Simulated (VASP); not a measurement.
# LiMg (Pm-3m) in VASP: notebook

LiMg is run at these levels: r2SCAN; tasks: single point.

Program: VASP 6.6.1. These are calculated values, not measurements. Logs are shortened: lines on timing, memory, paths and dates and some standing lists are left out, and cuts for length are marked.

## 1. The cell of the first run

The structure is cubic, space group Pm-3m (No. 221). Conventional cell: a = 2.750 Å, b = 2.750 Å, c = 2.750 Å, α = 90.00°, β = 90.00°, γ = 90.00°. Li (site symmetry m-3m) has 8 Mg at 2.38 Å and 6 Li at 2.75 Å within 3.1 Å. Within 3.1 Å of Mg (site symmetry m-3m) lie 8 Li at 2.38 Å and 6 Mg at 2.75 Å.

## 2. Single point, r2SCAN

Contents of POSCAR:

```
LiMg
1.0
    2.7497119314      0.0000000000      0.0000000000
    0.0000000000      2.7497119314      0.0000000000
    0.0000000000      0.0000000000      2.7497119314
Li Mg
1 1
Direct
    0.0000000000      0.0000000000      0.0000000000
    0.5000000000      0.5000000000      0.5000000000
```

Contents of INCAR.step1:

```
SYSTEM = LiMg
PREC = Accurate ; ENCUT = 520
ISMEAR = -1 ; SIGMA = 0.05
LREAL = .False. ; LASPH = .True.
NELM = 60 ; NBANDS = 10
GGA = PE ; ALGO = Normal
EDIFF = 1E-4 ; LWAVE = .True.
LCHARG = .False.
```

Contents of INCAR.step2:

```
SYSTEM = LiMg
PREC = Accurate ; ENCUT = 520
EDIFF = 1E-6 ; ISMEAR = -1
SIGMA = 0.05 ; LREAL = .False.
LASPH = .True. ; NELM = 60
ALGO = Normal ; ISIF = 2
LWAVE = .False. ; LCHARG = .False.
METAGGA = R2SCAN ; LMIXTAU = .True.
NBANDS = 10 ; ISTART = 1
```

Contents of KPOINTS:

```
Automatic mesh
0
Gamma
  12 12 12
  0 0 0
```

Potentials or basis: VASP PAW PBE potentials, release 64 (Li_sv, Mg).

The run is started by

```sh
$ cat potpaw_PBE.64/Li_sv/POTCAR potpaw_PBE.64/Mg/POTCAR > POTCAR
$ cp INCAR.step1 INCAR
$ mpirun -np 1 vasp_std > vasp.out
$ cp INCAR.step2 INCAR
$ mpirun -np 1 vasp_std > vasp.out
```

OUTCAR:

```text
SYSTEM = LiMg
   PREC = Accurate
   ENCUT = 520
   EDIFF = 1E-6
   ISMEAR = -1
   LREAL = .False.
   LASPH = .True.
   NELM = 60
   ISIF = 2
   METAGGA = R2SCAN
   ISTART = 1

 ion  position               nearest neighbor table
   1  0.000  0.000  0.000-   2 2.38   2 2.38   2 2.38   2 2.38   2 2.38   2 2.38   2 2.38   2 2.38

   2  0.500  0.500  0.500-   1 2.38   1 2.38   1 2.38   1 2.38   1 2.38   1 2.38   1 2.38   1 2.38

  LATTYP: Found a simple cubic cell.
 ALAT       =     2.7497119314

  Lattice vectors:

 A1 = (   2.7497119314,   0.0000000000,   0.0000000000)
 A2 = (   0.0000000000,   2.7497119314,   0.0000000000)
 A3 = (   0.0000000000,   0.0000000000,   2.7497119314)

Analysis of symmetry for initial positions (statically):
=====================================================================
 Subroutine PRICEL returns:
 Original cell was already a primitive cell.

 Routine SETGRP: Setting up the symmetry group for a
 simple cubic supercell.

 Subroutine GETGRP returns: Found 48 space group operations
 (whereof 48 operations were pure point group operations)
 out of a pool of 48 trial point group operations.

The static configuration has the point symmetry O_h .

Analysis of symmetry for dynamics (positions and initial velocities):
=====================================================================
 Subroutine PRICEL returns:
 Original cell was already a primitive cell.

 Routine SETGRP: Setting up the symmetry group for a
 simple cubic supercell.

 Subroutine GETGRP returns: Found 48 space group operations
 (whereof 48 operations were pure point group operations)
 out of a pool of 48 trial point group operations.

The dynamic configuration has the point symmetry O_h .

 Subroutine INISYM returns: Found 48 space group operations
 (whereof 48 operations are pure point group operations),
 and found     1 'primitive' translations

----------------------------------------------------------------------------------------

                                     Primitive cell

  volume of cell :      20.7903

  direct lattice vectors                    reciprocal lattice vectors
     2.749711931  0.000000000  0.000000000     0.363674459  0.000000000  0.000000000
     0.000000000  2.749711931  0.000000000     0.000000000  0.363674459  0.000000000
     0.000000000  0.000000000  2.749711931     0.000000000  0.000000000  0.363674459

  length of vectors
     2.749711931  2.749711931  2.749711931     0.363674459  0.363674459  0.363674459

  position of ions in fractional coordinates (direct lattice)
     0.000000000  0.000000000  0.000000000
     0.500000000  0.500000000  0.500000000

  ion indices of the primitive-cell ions
   primitive index   ion index
                 1           1
                 2           2

----------------------------------------------------------------------------------------

 KPOINTS: Automatic mesh

Automatic generation of k-mesh.
 Grid dimensions read from file:
 generate k-points for:   12   12   12

 Generating k-lattice:

  Cartesian coordinates                     Fractional coordinates (reciprocal lattice)
     0.030306205  0.000000000  0.000000000     0.083333333  0.000000000  0.000000000
     0.000000000  0.030306205  0.000000000     0.000000000  0.083333333  0.000000000
     0.000000000  0.000000000  0.030306205     0.000000000  0.000000000  0.083333333

  Length of vectors
     0.030306205  0.030306205  0.030306205

  Shift w.r.t. Gamma in fractional coordinates (k-lattice)
     0.000000000  0.000000000  0.000000000

 Subroutine IBZKPT returns following result:
 ===========================================

 Found     84 irreducible k-points:

 Following reciprocal coordinates:
            Coordinates               Weight
  0.000000  0.000000  0.000000      1.000000
  0.083333  0.000000  0.000000      6.000000
  0.166667  0.000000  0.000000      6.000000
  0.250000  0.000000  0.000000      6.000000
  0.333333  0.000000  0.000000      6.000000
  0.416667  0.000000  0.000000      6.000000
[... 16 lines left out ...]
  0.333333  0.333333  0.000000     12.000000
  0.416667  0.333333  0.000000     24.000000
 [... further k-points ...]
   k-points           NKPTS =     84   k-points in BZ     NKDIM =     84   number of bands    NBANDS=     10
   number of dos      NEDOS =    301   number of ions     NIONS =      2
   total plane-waves  NPLWV =   8000
   dimension x,y,z NGX =    20 NGY =   20 NGZ =   20
   dimension x,y,z NGXF=    40 NGYF=   40 NGZF=   40
   ions per type =               1   1
   NGX,Y,Z   is equivalent  to a cutoff of  12.09, 12.09, 12.09 a.u.
   NGXF,Y,Z  is equivalent  to a cutoff of  24.18, 24.18, 24.18 a.u.
 SYSTEM =  LiMg
   PREC   = accura    normal or accurate (medium, high low for compatibility)
   ISTART =      1    job   : 0-new  1-cont  2-samecut
   ICHARG =      0    charge: 1-file 2-atom 10-const
   ISPIN  =      1    spin polarized calculation?
   LNONCOLLINEAR =      F non collinear calculations
   LSORBIT =      F    spin-orbit coupling
   LASPH  =      T    aspherical Exc in radial PAW
   ENCUT  =  520.0 eV  38.22 Ry    6.18 a.u.   5.11  5.11  5.11*2*pi/ulx,y,z
   NELM   =     60;   NELMIN=  2; NELMDL=  0     # of ELM steps
   EDIFF  = 0.1E-05   stopping-criterion for ELM
   LREAL  =      F    real-space projection
   EDIFFG = 0.1E-04   stopping-criterion for IOM
   NSW    =      0    number of steps for IOM
   IBRION =     -1    ionic relax: 0-MD 1-quasi-New 2-CG
   NFREE  =      0    steps in history (QN), initial steepest desc. (CG)
   ISIF   =      2    stress and relaxation
   ISYM   =      2    0-nonsym 1-usesym 2-fastsym
   POTIM  = 0.5000    time-step for ionic-motion
   TEBEG  =    0.0;   TEEND  =   0.0 temperature during run
   PSTRESS=    0.0 pullay stress
   NELECT =       5.0000    total number of electrons
   NUPDOWN=      -1.0000    fix difference up-down
   EMIN   =  10.00;   EMAX   =-10.00  energy-range for DOS
   EFERMI =   0.00;   METHOD = LEGACY
   ISMEAR =    -1;   SIGMA  =   0.05  broadening in eV -4-tet -1-fermi 0-gaus
   EFERMI_NEDOS =   21; number of points for ismear=-14 and -15
   IALGO  =     38    algorithm
   IMIX   =      4    mixing-type and parameters
     AMIX     =   0.40;   BMIX     =  1.00
     AMIX_MAG =   1.60;   BMIX_MAG =  1.00
  volume/ion in A,a.u.               =      10.40        70.15
  Fermi-wavevector in a.u.,A,eV,Ry     =   1.018070  1.923873 14.101983  1.036466
  Thomas-Fermi vector in A             =   2.151507
   LORBIT       =      0    0 simple, 1 ext, 2 COOP (PROOUT), +10 PAW based schemes
   METAGGA = R2SCAN    functional components
   LHFCALC =     F    Hartree Fock is set to
   AEXX    =    0.0000 exact exchange contribution
   IVDW    =     0    specifies the selected vdW correction
   LEPSILON=     F    determine dielectric tensor
   LRPA    =     F    only Hartree local field effects (RPA)
 non-spin polarized calculation
  energy-cutoff  :      520.00
  volume of cell :       20.79
 maximum number of plane-waves:       587
   NGX = 11   NGY = 11   NGZ = 11

 number of electron       5.0000013 magnetization

 Free energy of the ion-electron system (eV)
  ---------------------------------------------------
  ext. energy  EPLUGINS =         0.00000000
  ---------------------------------------------------
  free energy    TOTEN  =        -4.45717926 eV

  energy without entropy =       -4.45113548  energy(sigma->0) =       -4.45415737

 E-fermi :   5.4320     XC(G=0): -10.8759

 val. band max:        5.3841896742   @ k =   0.3333   0.1667   0.0000
 cond. band min:       5.4367189144   @ k =   0.5000   0.5000   0.2500
 fundamental gap:      0.0525292401
 Fermi energy:         5.4320415107

 k-point     1 :       0.0000    0.0000    0.0000
  band No.  band energies     occupation
      1     -41.7796      2.00000
      2      -2.3480      2.00000
      3      13.3443      0.00000
      4      13.3443      0.00000
      5      14.1337      0.00000
      6      14.1337      0.00000
      7      14.1337      0.00000
      8      30.3597      0.00000
      9      31.0438      0.00000
     10      31.0438      0.00000

 k-point     2 :       0.0833    0.0000    0.0000
  band No.  band energies     occupation
      1     -41.7774      2.00000
      2      -2.2360      2.00000
      3      11.2281      0.00000
      4      13.4855      0.00000
      5      14.2430      0.00000
      6      14.2430      0.00000
      7      16.4232      0.00000
      8      29.5115      0.00000
      9      29.5115      0.00000
     10      30.1659      0.00000

 k-point     3 :       0.1667    0.0000    0.0000
  band No.  band energies     occupation
      1     -41.7719      2.00000
      2      -1.9057      2.00000
      3       8.9690      0.00000
      4      13.9064      0.00000
      5      14.5672      0.00000
      6      14.5672      0.00000
      7      19.1708      0.00000
      8      27.1526      0.00000
      9      27.1526      0.00000
     10      28.2216      0.00000

 k-point     4 :       0.2500    0.0000    0.0000
  band No.  band energies     occupation
      1     -41.7644      2.00000
      2      -1.3657      2.00000
      3       6.9277      0.00000
      4      14.6000      0.00000
      5      15.0918      0.00000
      6      15.0918      0.00000
      7      21.9077      0.00000
      8      24.9295      0.00000
      9      24.9295      0.00000
     10      25.4974      0.00000
[... 222 lines left out ...]
 k-point    22 :       0.5000    0.2500    0.0000
  band No.  band energies     occupation
      1     -41.7367      2.00000
      2       1.9337      2.00000
      3       3.4834      2.00000
      4      11.8823      0.00000
      5      12.3072      0.00000
      6      18.1290      0.00000
      7      21.5550      0.00000
      8      22.6264      0.00000
      9      24.8295      0.00000
     10      28.4316      0.00000

 k-point    23 :       0.3333    0.3333    0.0000
  band No.  band energies     occupation
      1     -41.7371      2.00000
      2       1.1910      2.00000
      3       5.3591      1.62293
      4       9.1745      0.00000
      5      13.4878      0.00000
      6      17.6841      0.00000
      7      22.3431      0.00000
      8      23.6674      0.00000
      9      25.4256      0.00000
     10      25.6780      0.00000

 k-point    24 :       0.4167    0.3333    0.0000
  band No.  band energies     occupation
      1     -41.7322      2.00000
      2       2.1157      2.00000
      3       4.5688      2.00000
      4       9.4085      0.00000
      5      11.7752      0.00000
      6      18.5907      0.00000
      7      22.6537      0.00000
      8      23.1381      0.00000
      9      25.1579      0.00000
     10      25.7468      0.00000

 [... further k-points ...]

------------------------ aborting loop because EDIFF is reached ----------------------------------------

  FORCE on cell =-STRESS in cart. coord.  units (eV):
  Direction    XX          YY          ZZ          XY          YZ          ZX
  --------------------------------------------------------------------------------------
  -------------------------------------------------------------------------------------
  Total        7.8684173      7.8684173      7.8684173     -0.0000000      0.0000000     -0.0000000
  in kB      606.3681397    606.3681397    606.3681397     -0.0000000      0.0000000     -0.0000000
  external PRESSURE =     606.3681397 kB  Pullay stress =       0.0000000 kB

 VOLUME and BASIS-vectors are now :
 -----------------------------------------------------------------------------
  energy-cutoff  :      520.00
  volume of cell :       20.79
      direct lattice vectors                 reciprocal lattice vectors
     2.749711931  0.000000000  0.000000000     0.363674459  0.000000000  0.000000000
     0.000000000  2.749711931  0.000000000     0.000000000  0.363674459  0.000000000
     0.000000000  0.000000000  2.749711931     0.000000000  0.000000000  0.363674459

 POSITION                                       TOTAL-FORCE (eV/Angst)
 -----------------------------------------------------------------------------------
      0.00000      0.00000      0.00000         0.000000      0.000000      0.000000
      1.37486      1.37486      1.37486         0.000000      0.000000      0.000000
 -----------------------------------------------------------------------------------
    total drift:                               -0.000000     -0.000000     -0.000000

  FREE ENERGIE OF THE ION-ELECTRON SYSTEM (eV)
  ---------------------------------------------------
  free  energy   TOTEN  =        -4.4571792621 eV

  energy  without entropy=       -4.4511354814  energy(sigma->0) =       -4.45415737
```

It took 75 s on 1 thread of AMD EPYC 7R43 (Zen 3), shared host; peak memory 0.1 GiB.

What came out:

| Item | Value |
| --- | --- |
| Free energy | -4.4572 eV |
| Band gap on the k mesh | zero (an odd number of electrons rules out a gap without spin polarisation) |

Caveat: the cutoff is under 1.25 times the usual one of these potentials, so pressure, stress and relaxed cells hold a basis-set (Pulay) error; the PAW data sets were made with another functional, which shifts forces and pressure a little.

(Continued in part 2 of 2.)
